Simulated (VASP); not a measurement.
Level of theory: PBE GGA, VASP's PBE PAW potentials (set 64) (plane waves; VASP 6.6.1).

VASP ran on this input.

### POSCAR
```
SnS
1
   11.4732478215     0.0000000000     0.0000000000
    0.0000000000     4.0577906607    -0.0000000000
    0.0000000000    -0.0000000000     4.3942201183
Sn S
4 4
Direct
  0.6224510493   0.2500000000   0.3759681879
  0.3775489507   0.7500000000   0.6240318121
  0.8775489507   0.7500000000   0.8759681879
  0.1224510493   0.2500000000   0.1240318121
  0.3498203938   0.2500000000   0.0209630641
  0.6501796062   0.7500000000   0.9790369359
  0.1501796062   0.7500000000   0.5209630641
  0.8498203938   0.2500000000   0.4790369359
```

**INCAR**
```
# general
SYSTEM  = SnS
PREC    = Accurate
ENCUT   = 400   # plane-wave cut-off (eV)
LREAL   = .FALSE.
LASPH   = .TRUE.   # aspherical one-centre terms

# electronic loop
EDIFF   = 1E-6   # SCF stop (eV)
NELM    = 100
ALGO    = Normal   # blocked Davidson
LMAXMIX = 4   # l cut-off of mixed one-centre charges

# smearing
ISMEAR  = 0   # Gaussian
SIGMA   = 0.05

# functional
GGA     = PE

# ions
IBRION  = 2
NSW     = 60   # most ionic steps
ISIF    = 3   # ions, shape and volume
EDIFFG  = -0.02

# output
LWAVE   = .FALSE.
LCHARG  = .FALSE.
```

File KPOINTS:
```
Automatic mesh
0
Gamma
2 5 5
0 0 0
```

POTCAR, in this order: Sn_d S (PBE.64 set). Program: vasp_std.

What VASP printed:

**OSZICAR**
```
       N       E                     dE             d eps       ncg     rms          rms(c)
DAV:   1     0.821762279838E+03    0.82176E+03   -0.32294E+04  1856   0.187E+03
DAV:   2     0.104956401953E+03   -0.71681E+03   -0.69493E+03  1760   0.563E+02
DAV:   3    -0.277174846850E+02   -0.13267E+03   -0.12786E+03  2120   0.198E+02
DAV:   4    -0.364965730190E+02   -0.87791E+01   -0.86800E+01  2024   0.533E+01
DAV:   5    -0.368622452857E+02   -0.36567E+00   -0.36504E+00  2160   0.110E+01    0.112E+01
DAV:   6    -0.354341749990E+02    0.14281E+01   -0.34187E+00  2416   0.833E+00    0.760E+00
DAV:   7    -0.354555112827E+02   -0.21336E-01   -0.10161E+00  2208   0.340E+00    0.292E+00
DAV:   8    -0.354495261769E+02    0.59851E-02   -0.10419E-01  2328   0.195E+00    0.456E-01
DAV:   9    -0.354495079258E+02    0.18251E-04   -0.14898E-02  2192   0.732E-01    0.165E-01
DAV:  10    -0.354497604743E+02   -0.25255E-03   -0.12359E-03  2128   0.169E-01    0.109E-01
DAV:  11    -0.354499229290E+02   -0.16245E-03   -0.47860E-04  2456   0.113E-01    0.307E-02
DAV:  12    -0.354499024207E+02    0.20508E-04   -0.88512E-05  2296   0.474E-02    0.116E-02
DAV:  13    -0.354499055860E+02   -0.31653E-05   -0.12026E-05  1768   0.148E-02    0.503E-03
DAV:  14    -0.354499057932E+02   -0.20716E-06   -0.94912E-07  1240   0.612E-03
   1 F= -.35449906E+02 E0= -.35449906E+02  d E =-.354499E+02
       N       E                     dE             d eps       ncg     rms          rms(c)
DAV:   1    -0.354526867650E+02   -0.27812E-02   -0.10433E-01  1928   0.164E+00    0.287E-01
DAV:   2    -0.354516208469E+02    0.10659E-02   -0.60066E-03  2264   0.762E-01    0.166E-01
DAV:   3    -0.354508275693E+02    0.79328E-03   -0.77241E-04  2712   0.285E-01    0.639E-02
DAV:   4    -0.354507729414E+02    0.54628E-04   -0.49411E-04  2384   0.144E-01    0.160E-02
DAV:   5    -0.354507792078E+02   -0.62664E-05   -0.75120E-05  1880   0.710E-02    0.955E-03
DAV:   6    -0.354507800334E+02   -0.82568E-06   -0.32865E-06  1512   0.125E-02
   2 F= -.35450780E+02 E0= -.35450780E+02  d E =-.874240E-03
       N       E                     dE             d eps       ncg     rms          rms(c)
DAV:   1    -0.354535243222E+02   -0.27451E-02   -0.12148E-01  1912   0.177E+00    0.310E-01
DAV:   2    -0.354522802538E+02    0.12441E-02   -0.70252E-03  2232   0.820E-01    0.180E-01
DAV:   3    -0.354513547500E+02    0.92550E-03   -0.90818E-04  2728   0.306E-01    0.691E-02
DAV:   4    -0.354512909836E+02    0.63766E-04   -0.56938E-04  2368   0.155E-01    0.174E-02
DAV:   5    -0.354512981020E+02   -0.71184E-05   -0.86285E-05  1912   0.756E-02    0.103E-02
DAV:   6    -0.354512990037E+02   -0.90167E-06   -0.38421E-06  1496   0.133E-02
   3 F= -.35451299E+02 E0= -.35451299E+02  d E =-.139321E-02
```

### OUTCAR
```
------------------------ aborting loop because EDIFF is reached ----------------------------------------
  FORCE on cell =-STRESS in cart. coord.  units (eV):
  Direction    XX          YY          ZZ          XY          YZ          ZX
  --------------------------------------------------------------------------------------
  Total       -0.0846413     -0.0795315      0.1465682      0.0000000     -0.0000000      0.0000000
  in kB       -0.6633038     -0.6232599      1.1486025      0.0000000     -0.0000000      0.0000000
  external PRESSURE =      -0.0459871 kB  Pullay stress =       0.0000000 kB
  volume of cell :      204.45
      direct lattice vectors                 reciprocal lattice vectors
    11.489328063  0.000000000  0.000000000     0.087037292  0.000000000  0.000000000
     0.000000000  4.040466855  0.000000000     0.000000000  0.247496152  0.000000000
     0.000000000  0.000000000  4.404071728     0.000000000  0.000000000  0.227062605
  FREE ENERGIE OF THE ION-ELECTRON SYSTEM (eV)
  ---------------------------------------------------
  free  energy   TOTEN  =       -35.4512990037 eV

  energy  without entropy=      -35.4512990037  energy(sigma->0) =      -35.45129900

 reached required accuracy - stopping structural energy minimisation
```
(Selected blocks of OUTCAR.)

**CONTCAR**
```
SnS
   1.00000000000000
    11.4893280633123069    0.0000000000000000    0.0000000000000000
     0.0000000000000000    4.0404668552065930    0.0000000000000000
     0.0000000000000000    0.0000000000000000    4.4040717279485992
  Sn              S
     4     4
Direct
     0.6223138101121176    0.2500000000000000    0.3761679228925688
     0.3776861898878823    0.7500000000000000    0.6238320771074313
     0.8776861898878824    0.7500000000000000    0.8761679228925687
     0.1223138101121176    0.2500000000000000    0.1238320771074312
     0.3497874396833025    0.2500000000000000    0.0209476153705632
     0.6502125603166975    0.7500000000000000    0.9790523846294369
     0.1502125603166975    0.7500000000000000    0.5209476153705631
     0.8497874396833025    0.2500000000000000    0.4790523846294368
```

### OUTCAR
```
 val. band max:        5.4128469889   @ k =   0.0000   0.0000   0.4000

 cond. band min:       6.5613091327   @ k =   0.0000   0.0000   0.0000


 Fermi energy:         5.6262513329

 k-point     1 :       0.0000    0.0000    0.0000
  band No.  band energies     occupation
      1     -15.6757      2.00000
      2     -15.6667      2.00000
      3     -15.6595      2.00000
      4     -15.6565      2.00000
      5     -15.6533      2.00000
      6     -15.6498      2.00000
      7     -15.6485      2.00000
      8     -15.6447      2.00000
      9     -15.6389      2.00000
     10     -15.6378      2.00000
     11     -15.6256      2.00000
     12     -15.6217      2.00000
     13     -15.6166      2.00000
     14     -15.6150      2.00000
     15     -15.5993      2.00000
     16     -15.5974      2.00000
     17     -15.5887      2.00000
     18     -15.5860      2.00000
     19     -15.5857      2.00000
     20     -15.5750      2.00000
     21      -7.9682      2.00000
     22      -7.7109      2.00000
     23      -6.7851      2.00000
     24      -6.4030      2.00000
     25      -1.4729      2.00000
     26      -0.5574      2.00000
     27       0.3070      2.00000
     28       0.8865      2.00000
     29       0.9544      2.00000
     30       2.1467      2.00000
     31       2.2456      2.00000
     32       2.3513      2.00000
     33       2.5145      2.00000
     34       2.5669      2.00000
     35       3.3159      2.00000
     36       3.5655      2.00000
     37       3.7319      2.00000
     38       4.3511      2.00000
     39       4.8613      2.00000
     40       5.0659      2.00000
     41       6.5613      0.00000
     42       8.5196      0.00000
     43       8.5236      0.00000
     44       8.5596      0.00000
     45       8.9228      0.00000
     46       9.3334      0.00000
     47       9.6258      0.00000
     48      10.4366      0.00000

 k-point     2 :       0.5000    0.0000    0.0000
  band No.  band energies     occupation
...
```

Unless said otherwise, spin-orbit coupling is left out, though it shifts the bands of the heavy elements here.

The structure comes from a computed database's SnS entry (Pnma); how it stands against other phases isn't given here. This run relaxes it. Symmetry was kept, so distortions that lower it aren't found. The start is the result of an earlier pass.
